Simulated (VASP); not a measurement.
Calculation: PBEsol GGA, VASP's PBE PAW potentials (set 64) (plane waves; VASP).

VASP input:

### POSCAR
```
MgSe
1.0
  0.0000000000   2.6178857783   2.6178857783
  2.6178857783   0.0000000000   2.6178857783
  2.6178857783   2.6178857783   0.0000000000
Mg Se
1 1
Direct
  0.0000000000   0.0000000000   0.0000000000
  0.5000000000   0.5000000000   0.5000000000
```

### INCAR
```
SYSTEM = MgSe
PREC = Accurate; ENCUT = 500; LREAL = .FALSE.
LASPH = .TRUE.
EDIFF = 1E-6; NELM = 100; ALGO = Normal
LMAXMIX = 4
ISMEAR = 0; SIGMA = 0.05
GGA = PS
IBRION = 2; NSW = 40; ISIF = 3
EDIFFG = -0.02; PSTRESS = 100
LWAVE = .FALSE.; LCHARG = .FALSE.
```

### KPOINTS
```
kpoints
0
G
  9 9 9
```

POTCAR, in this order: Mg Se (PBE.64 set). Program: vasp_std.

### Question
Predict the energy per atom (σ→0), without the pressure–volume term.

### Answer

energy per atom (σ→0): -3.989 eV/atom

File OSZICAR:
```
...
DAV:   6    -0.802350284238E+01    0.22184E+00   -0.41636E-01   592   0.314E+00    0.206E+00
DAV:   7    -0.797977373707E+01    0.43729E-01   -0.19843E-01   680   0.225E+00    0.926E-01
DAV:   8    -0.797818009151E+01    0.15936E-02   -0.54910E-03   616   0.529E-01    0.181E-01
DAV:   9    -0.797816658700E+01    0.13505E-04   -0.69769E-05   800   0.708E-02    0.107E-01
DAV:  10    -0.797816748636E+01   -0.89936E-06   -0.58381E-05   672   0.412E-02    0.240E-02
DAV:  11    -0.797816592872E+01    0.15576E-05   -0.71584E-06   640   0.145E-02    0.454E-03
DAV:  12    -0.797816597158E+01   -0.42860E-07   -0.17593E-07   352   0.324E-03
   1 F= -.57385606E+01 E0= -.57385606E+01  d E =-.573856E+01
```

The structure was generated: MgSe was put into the rock salt type (Fm-3m), which need not be its known phase. It was relaxed first under an external pressure of 10 GPa. F and E0 in the last line of OSZICAR include the pressure–volume term for the whole cell; the energies in the DAV lines don't.
